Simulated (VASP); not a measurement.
OSZICAR of a VASP run on Si:

File OSZICAR:
```
       N       E                     dE             d eps       ncg     rms           ort
SDA:   1    -0.873294379861E+00   -0.87329E+00    0.00000E+00     7   0.489E-02   0.000E+00
CGA:   2    -0.875424886836E+00   -0.21305E-02   -0.21237E-02     7   0.640E-03   0.277E-04
CGA:   3    -0.875643696759E+00   -0.21881E-03   -0.22023E-03     7   0.116E-03  -0.123E-04
CGA:   4    -0.875690946900E+00   -0.47250E-04   -0.51316E-04     7   0.574E-04  -0.227E-04
SDA:   5    -0.875798694711E+00   -0.10775E-03   -0.10775E-03     7   0.848E-03  -0.720E-04
SDA:   6    -0.876645725977E+00   -0.84703E-03   -0.84903E-03     7   0.473E-02  -0.814E-03
SDA:   7    -0.889941438987E+00   -0.13296E-01   -0.13081E-01     7   0.731E-01  -0.108E-01
SDA:   8    -0.926455947775E+00   -0.36515E-01   -0.28390E-01     7   0.417E-01  -0.298E-01
CGA:   9    -0.938662649227E+00   -0.12207E-01   -0.12199E-01     7   0.790E-02  -0.418E-04
CGA:  10    -0.945165184906E+00   -0.65025E-02   -0.65051E-02     7   0.161E-02  -0.618E-05
CGA:  11    -0.945991952710E+00   -0.82677E-03   -0.82677E-03     7   0.637E-03  -0.159E-05
CGA:  12    -0.946288283099E+00   -0.29633E-03   -0.29634E-03     7   0.951E-04   0.354E-06
CGA:  13    -0.946333491754E+00   -0.45209E-04   -0.45222E-04     7   0.232E-04   0.464E-06
CGA:  14    -0.946344755069E+00   -0.11263E-04   -0.11261E-04     7   0.544E-05  -0.136E-06
CGA:  15    -0.946348088199E+00   -0.33331E-05   -0.33298E-05     7   0.220E-05   0.291E-07
CGA:  16    -0.946349685485E+00   -0.15973E-05   -0.15886E-05     7   0.137E-05   0.423E-07
CGA:  17    -0.946351190777E+00   -0.15053E-05   -0.15351E-05     7   0.192E-05  -0.526E-07
CGA:  18    -0.946354111785E+00   -0.29210E-05   -0.29098E-05     7   0.517E-05   0.986E-08
CGA:  19    -0.946365256039E+00   -0.11144E-04   -0.11234E-04     7   0.216E-04  -0.123E-06
SDA:  20    -0.946389410314E+00   -0.24154E-04   -0.35417E-04     7   0.715E-04  -0.133E-04
CGA:  21    -0.946427375111E+00   -0.37965E-04   -0.38098E-04     7   0.176E-04   0.130E-06
CGA:  22    -0.946436841004E+00   -0.94659E-05   -0.93968E-05     7   0.392E-05  -0.238E-09
CGA:  23    -0.946439303229E+00   -0.24622E-05   -0.24554E-05     7   0.147E-05  -0.148E-07
CGA:  24    -0.946440518961E+00   -0.12157E-05   -0.12156E-05     7   0.905E-06   0.371E-07
CGA:  25    -0.946441634287E+00   -0.11153E-05   -0.11270E-05     7   0.156E-05  -0.278E-07
CGA:  26    -0.946444059460E+00   -0.24252E-05   -0.24233E-05     7   0.291E-05   0.979E-08
CGA:  27    -0.946450659123E+00   -0.65997E-05   -0.66058E-05     7   0.115E-04   0.573E-07
CGA:  28    -0.946471636844E+00   -0.20978E-04   -0.23563E-04     7   0.411E-04  -0.156E-07
CGA:  29    -0.946490933386E+00   -0.19297E-04   -0.19126E-04     7   0.449E-04   0.222E-05
CGA:  30    -0.946502717436E+00   -0.11784E-04   -0.11780E-04     7   0.417E-04   0.387E-05
CGA:  31    -0.946511115742E+00   -0.83983E-05   -0.93329E-05     7   0.468E-04  -0.186E-05
SDA:  32    -0.946515487374E+00   -0.43716E-05   -0.43919E-05     7   0.492E-04   0.160E-04
CGA:  33    -0.946547473028E+00   -0.31986E-04   -0.31924E-04     7   0.204E-04  -0.208E-06
CGA:  34    -0.946557767763E+00   -0.10295E-04   -0.10285E-04     7   0.399E-05   0.649E-07
CGA:  35    -0.946560016723E+00   -0.22490E-05   -0.22510E-05     7   0.142E-05   0.161E-07
CGA:  36    -0.946560926010E+00   -0.90929E-06   -0.91016E-06     7   0.586E-06   0.644E-08
   1 F= -.94656093E+00 E0= -.94656093E+00  d E =-.159872E-15  mag=     2.0000
```

Q: Which electronic solver shows in the log?

A: It is all-band conjugate gradients (CGA; ALGO = All or Conjugate), with steepest-descent steps (SDA) at the start and again at steps 5 to 8, 20 and 32. The INCAR had ALGO = All.

Q: How was spin treated?

A: Collinear spin (ISPIN = 2): the summary line carries one mag value, 2.00 μB in the cell.

Q: Can the final energy be trusted as converged?

A: The run converged. It stopped with EDIFF = 1E-6, NELM = 200 (revPBE GGA, plane waves, VASP's PBE PAW potentials (set 64)). The atom may not be in its lowest state.

The cell is a free atom in a box. The total moment is held at 2 μB (NUPDOWN), that of the free Si atom's triplet ground state. What stays unsure is which p orbitals are filled.
